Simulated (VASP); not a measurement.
Method: PBEsol GGA, VASP's PBE PAW potentials (set 64) (plane waves; VASP 6.6.1).

The input files of a VASP run:

**KPOINTS**
```
Regular mesh
0
gamma
  5 5 6
```

**INCAR**
```
SYSTEM = LaCo5
PREC = Accurate; ENCUT = 300; LREAL = .False.
LASPH = .True.
EDIFF = 1E-6; NELM = 100; ALGO = Normal
LMAXMIX = 6
ISMEAR = -1; SIGMA = 0.05
GGA = PS
ISPIN = 2
ISIF = 2
LWAVE = .False.; LCHARG = .False.; LORBIT = 11
```

File POSCAR:
```
LaCo5
1
    5.0226800000     0.0000000000     0.0000000000
   -2.5113400000     4.3497680000     0.0000000000
    0.0000000000     0.0000000000     3.9603900000
La Co
1 5
Direct
  0.0000000000   0.0000000000   0.0000000000
  0.3333330000   0.6666670000   0.0000000000
  0.6666670000   0.3333330000   0.0000000000
  0.5000000000   0.0000000000   0.5000000000
  0.5000000000   0.5000000000   0.5000000000
  0.0000000000   0.5000000000   0.5000000000
```

POTCAR, in this order: La Co (PBE.64 set). Program: vasp_std. The INCAR's line for the spin-polarised start is left out here.

Output of the run:

**OSZICAR**
```
       N       E                     dE             d eps       ncg     rms          rms(c)
DAV:   1     0.336394352488E+03    0.33639E+03   -0.15154E+04  3368   0.134E+03
DAV:   2    -0.313758151223E+01   -0.33953E+03   -0.31331E+03  3440   0.295E+02
DAV:   3    -0.483437276951E+02   -0.45206E+02   -0.39673E+02  3465   0.123E+02
DAV:   4    -0.542139172161E+02   -0.58702E+01   -0.55155E+01  6221   0.379E+01
DAV:   5    -0.544703172470E+02   -0.25640E+00   -0.24123E+00  4876   0.843E+00    0.349E+01
DAV:   6    -0.760056648454E+02   -0.21535E+02   -0.41657E+02  5674   0.267E+02    0.632E+01
DAV:   7    -0.572053870371E+02    0.18800E+02   -0.13821E+02  4794   0.164E+02    0.402E+01
DAV:   8    -0.469104420928E+02    0.10295E+02   -0.32483E+01  4873   0.776E+01    0.181E+01
DAV:   9    -0.448722691593E+02    0.20382E+01   -0.79265E+00  4721   0.373E+01    0.988E+00
DAV:  10    -0.443177202191E+02    0.55455E+00   -0.41387E+00  5610   0.226E+01    0.426E+00
DAV:  11    -0.439776006438E+02    0.34012E+00   -0.27032E+00  5605   0.120E+01    0.235E+00
DAV:  12    -0.440189847026E+02   -0.41384E-01   -0.49626E-01  5518   0.439E+00    0.125E+00
DAV:  13    -0.439904447180E+02    0.28540E-01   -0.75398E-02  5660   0.247E+00    0.707E-01
DAV:  14    -0.439895371050E+02    0.90761E-03   -0.12863E-02  5310   0.783E-01    0.478E-01
DAV:  15    -0.439891488791E+02    0.38823E-03   -0.15284E-03  6093   0.366E-01    0.234E-01
DAV:  16    -0.439890836570E+02    0.65222E-04   -0.40294E-04  6061   0.225E-01    0.720E-02
DAV:  17    -0.439891142494E+02   -0.30592E-04   -0.10518E-04  5397   0.802E-02    0.420E-02
DAV:  18    -0.439891188525E+02   -0.46031E-05   -0.27081E-05  5600   0.537E-02    0.174E-02
DAV:  19    -0.439891175191E+02    0.13333E-05   -0.78495E-06  4677   0.243E-02    0.726E-03
DAV:  20    -0.439891172991E+02    0.22001E-06   -0.13938E-06  3128   0.130E-02
   1 F= -.43989117E+02 E0= -.43948182E+02  d E =-.818705E-01  mag=     6.7515
```

**OUTCAR**
```
------------------------ aborting loop because EDIFF is reached ----------------------------------------
  FORCE on cell =-STRESS in cart. coord.  units (eV):
  Direction    XX          YY          ZZ          XY          YZ          ZX
  --------------------------------------------------------------------------------------
  Total       -3.5932858     -3.5932850     -3.8385420      0.0000000     -0.0000000     -0.0000000
  in kB      -66.5369343    -66.5369197    -71.0783479      0.0000000     -0.0000000     -0.0000000
  external PRESSURE =     -68.0507340 kB  Pullay stress =       0.0000000 kB
  volume of cell :       86.52
      direct lattice vectors                 reciprocal lattice vectors
     5.022680000  0.000000000  0.000000000     0.199096896  0.114948659  0.000000000
    -2.511340000  4.349768000  0.000000000     0.000000000  0.229897319  0.000000000
     0.000000000  0.000000000  3.960390000     0.000000000  0.000000000  0.252500385
 POSITION                                       TOTAL-FORCE (eV/Angst)
 -----------------------------------------------------------------------------------
      0.00000      0.00000      0.00000        -0.000000     -0.000000      0.000000
     -0.00000      2.89985      0.00000         0.000000     -0.000000      0.000000
      2.51134      1.44992      0.00000        -0.000000      0.000000      0.000000
      2.51134      0.00000      1.98019        -0.000000     -0.000000      0.000000
      1.25567      2.17488      1.98019        -0.000000     -0.000000      0.000000
     -1.25567      2.17488      1.98019        -0.000000     -0.000000      0.000000
 -----------------------------------------------------------------------------------
    total drift:                                0.000000      0.000000      0.000000
  FREE ENERGIE OF THE ION-ELECTRON SYSTEM (eV)
  ---------------------------------------------------
  free  energy   TOTEN  =       -43.9891172991 eV

  energy  without entropy=      -43.9072467531  energy(sigma->0) =      -43.94818203

 total charge

# of ion       s       p       d       f       tot
--------------------------------------------------
    1        2.073   5.598   0.858   0.183   8.713
    2        0.506   0.433   7.267   0.000   8.205
    3        0.506   0.433   7.267   0.000   8.205
    4        0.507   0.446   7.232   0.000   8.186
    5        0.507   0.446   7.232   0.000   8.186
    6        0.507   0.446   7.232   0.000   8.186
--------------------------------------------------
tot          4.606   7.802  37.089   0.183  49.680

 magnetization (x)

# of ion       s       p       d       f       tot
--------------------------------------------------
    1       -0.013  -0.016  -0.165  -0.029  -0.224
    2        0.002  -0.039   1.502   0.000   1.464
    3        0.002  -0.039   1.502   0.000   1.464
    4       -0.008  -0.038   1.502   0.000   1.456
    5       -0.008  -0.038   1.502   0.000   1.456
    6       -0.008  -0.038   1.502   0.000   1.456
--------------------------------------------------
tot         -0.032  -0.209   7.344  -0.029   7.073
```
(Selected blocks of OUTCAR.)

At this cut-off the stress carries a Pulay error, which pulls relaxed volumes low. The run has a spin-polarised start.

The structure comes from a computed database's LaCo5 entry (P6/mmm); how it stands against other phases isn't given here. The cell was not relaxed at this level. The run is one of a series of settings (GGA = PS, POTCAR La Co (PBE.64 set) against the base run), some of them coarse on purpose.
